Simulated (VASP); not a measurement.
These are LDA (Ceperley-Alder, Perdew-Zunger), VASP's LDA PAW potentials (set 64) (plane waves; VASP) values and carry that method's errors.

VASP ran on this input.

File KPOINTS:
```
Automatic mesh
0
Gamma
3 3 1
0 0 0
```

**POSCAR**
```
ZnCl2
3.789540
  1.0000000000   0.0000000000   0.0000000000
  0.0000000000   1.0000000000   0.0000000000
  0.0000000000   0.0000000000   2.8837837838
Zn Cl
2 4
Cart
  0.0000000000   0.0000000000   0.0000000000
  0.5000000000   0.5000000000   1.4418918919
  0.0000000000   0.5000000000   0.3604729730
  0.0000000000   0.5000000000   1.8023648649
  0.5000000000   0.0000000000   1.0814189189
  0.5000000000   0.0000000000   2.5233108108
```

INCAR:
```
SYSTEM = ZnCl2
PREC = Accurate; ENCUT = 300; LREAL = .FALSE.
LASPH = .TRUE.
EDIFF = 1E-6; NELM = 100; ALGO = Normal
LMAXMIX = 4
ISMEAR = -1; SIGMA = 0.1
ISIF = 2
LWAVE = .FALSE.; LCHARG = .FALSE.
```

POTCAR, in this order: Zn Cl (LDA.64 set). Program: vasp_std.

At this cut-off the stress carries a Pulay error, which pulls relaxed volumes low. Gaps are read on the run's mesh, which can miss a band edge.

Question: Predict the energy per atom (σ→0), pressure, band gap (on the k-mesh).

Answer: 
| Property | Value |
|---|---|
| energy per atom (σ→0) | -3.172 eV/atom |
| band gap (on the k-mesh) | 3.27 eV |
| pressure | -5.24 GPa |

**OSZICAR**
```
...
DAV:   8    -0.190348208037E+02    0.33273E-01   -0.37205E-01   246   0.795E+00    0.597E-01
DAV:   9    -0.190308491162E+02    0.39717E-02   -0.42185E-02   253   0.462E+00    0.184E-01
DAV:  10    -0.190312464226E+02   -0.39731E-03   -0.60364E-03   228   0.693E-01    0.851E-02
DAV:  11    -0.190313249664E+02   -0.78544E-04   -0.53658E-04   293   0.315E-01    0.296E-02
DAV:  12    -0.190313315337E+02   -0.65673E-05   -0.25518E-04   252   0.213E-01    0.217E-02
DAV:  13    -0.190313339751E+02   -0.24413E-05   -0.17401E-05   228   0.412E-02    0.102E-02
DAV:  14    -0.190313340357E+02   -0.60603E-07   -0.23685E-06   188   0.249E-02
   1 F= -.19031334E+02 E0= -.19031334E+02  d E =-.138809E-06
```

The structure comes from a measured ZnCl2 entry (P4_2/nmc) of the Crystallography Open Database, whose conditions weren't checked. The cell was stretched uniformly from the measured one and not relaxed at this level, so the negative pressure reflects the chosen volume and isn't LDA's pressure at the measured cell. The k-mesh is coarse (spacing up to 0.57 per Å, 2π included), so the numbers may not be converged in it. The run is one of a series of settings (KPOINTS 3×3×1 Γ-centred mesh against the base run), some of them coarse on purpose.
